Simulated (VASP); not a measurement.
OSZICAR of a VASP run on BAs (zinc blende):

### OSZICAR
```
       N       E                     dE             d eps       ncg     rms          rms(c)
DAV:   1     0.875380792629E+01    0.87538E+01   -0.40530E+03   560   0.924E+02
DAV:   2    -0.191071197023E+02   -0.27861E+02   -0.26968E+02   824   0.127E+02
DAV:   3    -0.196101127926E+02   -0.50299E+00   -0.50299E+00   720   0.231E+01
DAV:   4    -0.196109135186E+02   -0.80073E-03   -0.80073E-03   832   0.102E+00
DAV:   5    -0.196109143607E+02   -0.84210E-06   -0.84210E-06   720   0.215E-02    0.384E+00
DAV:   6    -0.205534078494E+02   -0.94249E+00   -0.55517E+00   664   0.295E+01    0.280E+00
DAV:   7    -0.195859198075E+02    0.96749E+00   -0.21710E+04   560   0.529E+05    0.118E+00
DAV:   8    -0.202251667058E+02   -0.63925E+00   -0.11047E+00   584   0.165E+01    0.645E-01
DAV:   9    -0.204661898375E+02   -0.24102E+00   -0.60143E-01   576   0.921E+00    0.351E-01
DAV:  10    -0.205704277527E+02   -0.10424E+00   -0.23117E-01   576   0.521E+00    0.210E-01
DAV:  11    -0.205771360273E+02   -0.67083E-02   -0.28070E-03   864   0.566E-01    0.157E-01
DAV:  12    -0.205877752150E+02   -0.10639E-01   -0.18487E-02   664   0.156E+00    0.157E-01
DAV:  13    -0.205838516118E+02    0.39236E-02   -0.13647E-03   808   0.398E-01    0.166E-01
DAV:  14    -0.205889548471E+02   -0.51032E-02   -0.32772E-03   688   0.528E-01    0.130E-01
DAV:  15    -0.205895409636E+02   -0.58612E-03   -0.24272E-04   632   0.157E-01    0.111E-01
DAV:  16    -0.205895214260E+02    0.19538E-04   -0.24788E-05   664   0.474E-02    0.878E-02
DAV:  17    -0.205895310622E+02   -0.96362E-05   -0.49899E-06   592   0.325E-02    0.793E-02
DAV:  18    -0.205895266393E+02    0.44228E-05   -0.53252E-06   568   0.219E-02    0.602E-02
DAV:  19    -0.205895301879E+02   -0.35486E-05   -0.10147E-05   624   0.259E-02    0.240E-02
DAV:  20    -0.205895311699E+02   -0.98201E-06   -0.10911E-06   792   0.112E-02    0.149E-02
DAV:  21    -0.205895320532E+02   -0.88325E-06   -0.31250E-07   560   0.619E-03    0.987E-03
DAV:  22    -0.205895330556E+02   -0.10024E-05   -0.13151E-06   656   0.108E-02    0.149E-03
DAV:  23    -0.205895331785E+02   -0.12296E-06   -0.10489E-07   608   0.316E-03    0.497E-04
DAV:  24    -0.205895332001E+02   -0.21549E-07   -0.10610E-08   288   0.136E-03
   1 F= -.20589533E+02 E0= -.20589533E+02  d E =-.432337E-11
```

**Question.** Which electronic solver shows in the log?

**Answer.** It is blocked Davidson (ALGO = Normal, or the opening steps of other solvers). The INCAR had ALGO = Normal.

**Question.** Can the final energy be trusted as converged?

**Answer.** The calculation finished and met its thresholds. It stopped with EDIFF = 1E-7, NELM = 100 (TPSS meta-GGA, plane waves, VASP's PBE PAW potentials (set 64)).

The compound is BAs in the zinc blende structure. This cell is one point of a volume scan, at 1.03 of the reference volume.
